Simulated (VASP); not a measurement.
# YP (P-6m2) in VASP: further runs, part 2 of 2

VASP 6.6.1. Earlier steps stand in the parts before.

## (3) Single point, r2SCAN (23.18 Å³/atom)

This run uses another cell than the first one, of 23.18 Å³/atom.

POSCAR

```
YP
1.0
    3.8817627879      0.0000000000      0.0000000000
   -1.9408813940      3.3617051858      0.0000000000
    0.0000000000      0.0000000000      3.5532959807
Y P
1 1
Direct
    0.0000000000      0.0000000000      0.0000000000
    0.6666666667      0.3333333333      0.5000000000
```

INCAR.step1

```
  PREC = Accurate
  ENCUT = 550
  ISMEAR = 0
  SIGMA = 0.05
  LREAL = F
  LASPH = T
  NELM = 120
  NBANDS = 15
  GGA = PE
  ALGO = Normal
  EDIFF = 1E-5
  LWAVE = T
  LCHARG = F
  GGA_COMPAT = F
```

INCAR.step2

```
  PREC = Accurate
  ENCUT = 550
  EDIFF = 1E-6
  ISMEAR = 0
  SIGMA = 0.05
  LREAL = F
  LASPH = T
  NELM = 120
  ALGO = Normal
  ISIF = 2
  LWAVE = F
  LCHARG = F
  METAGGA = R2SCAN
  LMIXTAU = T
  NBANDS = 15
  ISTART = 1
  GGA_COMPAT = F
```

KPOINTS

```
regular mesh
0
Gamma
  10 10 10
```

Potentials or basis: VASP PAW PBE potentials, release 64 (Y_sv, P).

Command:

```bash
cat potpaw_PBE.64/Y_sv/POTCAR potpaw_PBE.64/P/POTCAR > POTCAR
cp INCAR.step1 INCAR
mpirun -np 1 vasp_std > vasp.out
cp INCAR.step2 INCAR
mpirun -np 1 vasp_std > vasp.out
```

Wall time 2.3 min (1 thread of Intel Xeon 8481C, shared host); peak memory 0.23 GiB.

The run converged. Its results:

| Property | Result |
| --- | --- |
| Free energy | -32.2996 eV |
| Pressure | 1.6 GPa |
| Band gap on the k mesh | zero (bands 8 and 9 overlap by 0.02 eV) |

Levels at points of the mesh, in eV from the Fermi level:
```csv
k point,band 4,band 5,band 6,band 7,band 8,band 9,band 10,band 11,band 12,band 13
"(0.00, 0.00, 0.00)",-23.17,-11.13,-1.40,-1.40,-0.15,0.28,3.67,4.22,4.22,4.91
"(0.50, 0.00, 0.00)",-23.13,-9.83,-4.29,-0.92,-0.81,-0.03,3.58,4.67,4.68,5.73
"(0.00, 0.00, 0.50)",-23.30,-9.50,-4.92,-0.77,-0.77,1.78,1.78,3.63,3.63,5.01
"(0.50, 0.00, 0.50)",-23.35,-9.48,-3.62,-2.87,-2.09,1.17,4.51,4.63,5.64,6.91
```

Caveat: semilocal functionals underestimate gaps, and a narrow one can read as zero; the PAW data sets were made with another functional, which shifts forces and pressure a little.

## (4) Relaxation of cell and atoms, PBE

This run uses another cell than the first one, of 22.89 Å³/atom.

INCAR

```
ALGO = Normal
EDIFF = 1E-7
EDIFFG = -0.03
ENCUT = 500
GGA = PE
GGA_COMPAT = F
IBRION = 2
ISIF = 3
ISMEAR = 0
LASPH = T
LCHARG = F
LREAL = F
LWAVE = F
NELM = 120
NELMIN = 4
NSW = 80
PREC = Accurate
SIGMA = 0.05
```

KPOINTS

```
k-points
0
Gamma
  6 6 6
```

POSCAR

```
YP
1.0
    3.7833429889      0.0000000000      0.0000000000
   -1.8916714945      3.2764711397      0.0000000000
    0.0000000000      0.0000000000      3.6923553148
Y P
1 1
Direct
    0.0000000000      0.0000000000      0.0000000000
    0.6666666667      0.3333333333      0.5000000000
```

Potentials or basis: VASP PAW PBE potentials, release 64 (Y_sv, P).

Command:

```bash
cat potpaw_PBE.64/Y_sv/POTCAR potpaw_PBE.64/P/POTCAR > POTCAR
mpirun -np 1 vasp_std > vasp.out
```

OUTCAR:

```text
EDIFF = 1E-7
   EDIFFG = -0.03
   ENCUT = 500
   GGA = PE
   IBRION = 2
   ISIF = 3
   ISMEAR = 0
   LASPH = T
   LREAL = F
   NELM = 120
   NELMIN = 4
   NSW = 80
   PREC = Accurate

 ion  position               nearest neighbor table
   1  0.000  0.000  0.000-   2 2.86   2 2.86   2 2.86   2 2.86   2 2.86   2 2.86
   2  0.667  0.333  0.500-   1 2.86   1 2.86   1 2.86   1 2.86   1 2.86   1 2.86

  LATTYP: Found a hexagonal cell.
 ALAT       =     3.7833429889
 C/A-ratio  =     0.9759504559

  Lattice vectors:

 A1 = (   3.7833429889,   0.0000000000,   0.0000000000)
 A2 = (  -1.8916714945,   3.2764711397,   0.0000000000)
 A3 = (   0.0000000000,   0.0000000000,   3.6923553148)

Analysis of symmetry for initial positions (statically):
=====================================================================
 Subroutine PRICEL returns:
 Original cell was already a primitive cell.

[... 187 lines left out ...]
      6       3.8117      2.00000
      7       3.8117      2.00000
      8       4.2502      2.00000
      9       4.6703      0.00000
     10       8.2820      0.00000
     11       8.6541      0.00000
     12       8.6541      0.00000
[... 452 lines left out ...]
--------------------------------------- Ionic step        4  -------------------------------------------

 number of electron      16.0000000 magnetization

 Free energy of the ion-electron system (eV)
  ---------------------------------------------------
  ext. energy  EPLUGINS =         0.00000000
  ---------------------------------------------------
  free energy    TOTEN  =       -14.44614179 eV

  energy without entropy =      -14.44509230  energy(sigma->0) =      -14.44561704

 E-fermi :   4.5209     XC(G=0):  -9.8779

 val. band max:        4.3603846376   @ k =   0.5000   0.0000   0.0000
 cond. band min:       4.5265999422   @ k =   0.1667  -0.0000   0.0000
 fundamental gap:      0.1662153047
 Fermi energy:         4.5208531189

 k-point     1 :       0.0000    0.0000    0.0000
  band No.  band energies     occupation
      1     -37.9800      2.00000
      2     -17.9438      2.00000
      3     -17.9438      2.00000
      4     -17.7545      2.00000
      5      -5.9948      2.00000
      6       3.2224      2.00000
      7       3.2224      2.00000
      8       4.2477      2.00000
      9       4.9536      0.00000
     10       7.5846      0.00000
     11       8.4856      0.00000
     12       8.4856      0.00000
[... 374 lines left out ...]
  FREE ENERGIE OF THE ION-ELECTRON SYSTEM (eV)
  ---------------------------------------------------
  free  energy   TOTEN  =       -14.4461417931 eV

  energy  without entropy=      -14.4450922966  energy(sigma->0) =      -14.44561704

 reached required accuracy - stopping structural energy minimisation
```

Run time: 56 s. Hardware: 1 thread of Intel Xeon Platinum 8259CL at 2.50GHz (Skylake/Cascade Lake), shared host; peak memory 0.18 GiB.

What came out:

```
Free energy                           : -14.4461 eV
Relaxed volume                        : 23.58 Å³/atom
Relaxed cell                          : a = 3.917 Å, b = 3.917 Å, c = 3.550 Å, α = 90.00°, β = 90.00°, γ = 120.00°
Space group after relaxing (to 0.1 Å) : P-6m2 (No. 187)
Energy gained by relaxing             : 40.4 meV/atom
Ionic steps                           : 4
Pressure after relaxing               : -0.2 GPa
Band gap on the k mesh                : zero (bands 8 and 9 overlap by 0.17 eV)
```

Step by step:
| step | energy change (eV) | largest force (eV/Å) | pressure (GPa) | volume (Å³) |
| --- | --- | --- | --- | --- |
| 1 | 0.0000 | 0.0000 | 1.62 | 45.77 |
| 2 | -0.0805 | 0.0000 | -0.25 | 47.22 |
| 3 | -0.0808 | 0.0000 | -0.14 | 47.14 |
| 4 | -0.0808 | 0.0000 | -0.18 | 47.17 |

Final structure:
```
Y P
1.0
     3.91720    0.00000    0.00000
    -1.95860    3.39240    0.00000
     0.00000    0.00000    3.54953
Y P
1 1
Direct
  0.00000 0.00000 0.00000
  0.66667 0.33333 0.50000
```

Caveat: semilocal functionals underestimate gaps, and a narrow one can read as zero.

## (5) The runs side by side

```csv
task,level,cell,k mesh,cutoff (eV),gap on the mesh (eV),pressure (GPa)
single point,PBE,"a = 3.915, b = 3.915, c = 3.551 Å, angles 90.0, 90.0, 120.0°, 2 atoms",6 × 6 × 6,500,none,-0.1
single point,r2SCAN,"a = 3.882, b = 3.882, c = 3.553 Å, angles 90.0, 90.0, 120.0°, 2 atoms",10 × 10 × 10,550,none,1.6
relaxation of cell and atoms,PBE,"relaxed from a = 3.783, b = 3.783, c = 3.692 Å, angles 90.0, 90.0, 120.0°, 2 atoms",6 × 6 × 6,500,none,-0.2
```

Alike in all rows: potentials or basis VASP PAW PBE potentials, release 64 (Y_sv, P); no spin polarisation; smearing gaussian 0.05 eV.

Caveats: semilocal functionals underestimate gaps, and a narrow one can read as zero; the PAW data sets were made with another functional, which shifts forces and pressure a little (at least some runs).

Total energies depend on the potentials used, so only differences within one code and one set of settings carry meaning.

The gap in the log of VASP goes by the Fermi energy; the results here count the filled bands.